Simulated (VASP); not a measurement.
A cell of YN (rock salt) near equilibrium:

```
CELL_PARAMETERS angstrom
      0.00000     2.45244     2.45244
      2.45244     0.00000     2.45244
      2.45244     2.45244     0.00000
ATOMIC_POSITIONS crystal
  Y  0.00000 0.00000 0.00000
  N  0.50000 0.50000 0.50000
```

These are PBE GGA, VASP's PBE PAW potentials (set 64) (plane waves; VASP 6.6.1) values and carry that method's errors.

```
run               ΔE (meV/atom)     σxx     σyy    σzz  largest shear component, with its sign (GPa)  largest force (eV/Å)  gap (eV)
----------------  -------------  ------  ------  -----  --------------------------------------------  --------------------  --------
as it is                    0.0   -0.11   -0.11  -0.11                                          0.00                 0.000      0.20
after one change           50.0  -12.29  -12.29  -6.14                                          0.00                 0.000      0.16
```
Stress is in GPa, positive when the cell is compressed; gaps are those on the k-mesh, and 0.00 means metallic.

Problem. Which change was made?
A) shear strain γ_xz = -4.0 %
B) biaxial strain of +4.0 % in the xy plane
C) uniaxial strain of +4.0 % along x
D) isotropic strain of +0.5 %

Solution. B, biaxial strain of +4.0 % in the xy plane

The compound is YN in the rock salt structure.
